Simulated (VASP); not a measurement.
Consider the following.

```
CELL_PARAMETERS angstrom
     -1.55246     1.53659     1.51715
      1.55246    -1.53659     1.51715
      1.55246     1.53659    -1.51715
ATOMIC_POSITIONS crystal
  V  0.00000 0.00000 0.00000
```

Computed with PBE GGA, VASP's PBE PAW potentials (set 64) (plane waves; VASP). Numerical set-up: 400 eV cut-off, 15×15×15 Γ-centred mesh, first-order Methfessel-Paxton smearing of 0.10 eV, potentials V_sv.

Task: Give the stress tensor in GPa (positive for a compressed cell).

Result: 
```
-14.30    0.00    0.00
  0.00  -13.01    0.00
  0.00    0.00  -11.67
```
The pressure is its mean diagonal, -12.99 GPa.

The compound is V in the bcc structure. The cell was not relaxed at this level, and the lattice is strained to body-centred orthorhombic. The run is not spin-polarised, so no magnetic state was tried.
